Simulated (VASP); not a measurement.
Set up this calculation in VASP 6.6.1, as the native input.

```
Task                   : single point
Functional             : PBE
Potentials or basis    : VASP PAW PBE potentials, release 64 (K_sv, La, Pt)
Cutoff                 : 520 eV
k mesh                 : 5 × 5 × 5
Occupations            : fermi-dirac, width 0.1 eV
Spin                   : no spin polarisation
Dipole correction      : no
Further INCAR settings : ALGO = Normal; EDIFF = 1e-06; NBANDS = 28
```

The structure of KLaPt2 lies in POSCAR:

```
KLaPt2
1.0
    3.8840870000      0.0000000000      0.0000000000
   -1.9420430000      3.3637240000      0.0000000000
   -1.9420430000      1.1212410000      6.5469640000
K La Pt
1 1 2
Direct
    0.0000000000      0.0000000000      0.0000000000
    0.5000000000      0.5000000000      0.5000000000
    0.2400000000      0.7600000000      0.7200000000
    0.7600000000      0.2400000000      0.2800000000
```

The cell was built by a generator and needn't be a form met in nature.

These files were run (other wordings do the same):

INCAR

```
SYSTEM = KLaPt2
ALGO = Normal
EDIFF = 1E-6
ENCUT = 520
GGA = PE
ISIF = 2
ISMEAR = -1
LASPH = .TRUE.
LCHARG = .FALSE.
LREAL = .FALSE.
LWAVE = .FALSE.
NBANDS = 28
NELM = 60
PREC = Accurate
SIGMA = 0.1
```

KPOINTS

```
k-points
0
G
  5 5 5
  0 0 0
```

Potentials or basis: VASP PAW PBE potentials, release 64 (K_sv, La, Pt).

Run with:

```console
$ cat potpaw_PBE.64/K_sv/POTCAR potpaw_PBE.64/La/POTCAR potpaw_PBE.64/Pt/POTCAR > POTCAR
$ mpirun -np 1 vasp_std > vasp.out
```

Results of the run:

```
Pressure               : 29.9 GPa
Largest force          : 1.473 eV/Å
Band gap on the k mesh : 0.38 eV, indirect (least direct gap 0.50 eV)
```

Caveat: the pressure on the cell as given is tens of GPa; spin-orbit coupling is left out, which moves the levels of the heavy elements; an odd mesh through Γ misses points on the zone boundary, where band edges often lie; forces of over 1 eV/Å show positions far from the minimum, so gaps and moduli don't describe the material at rest.

Run time: 59 s on 1 thread of Intel(R) Xeon(R) Platinum 8488C (Sapphire Rapids) (shared host), peak memory 0.24 GiB.
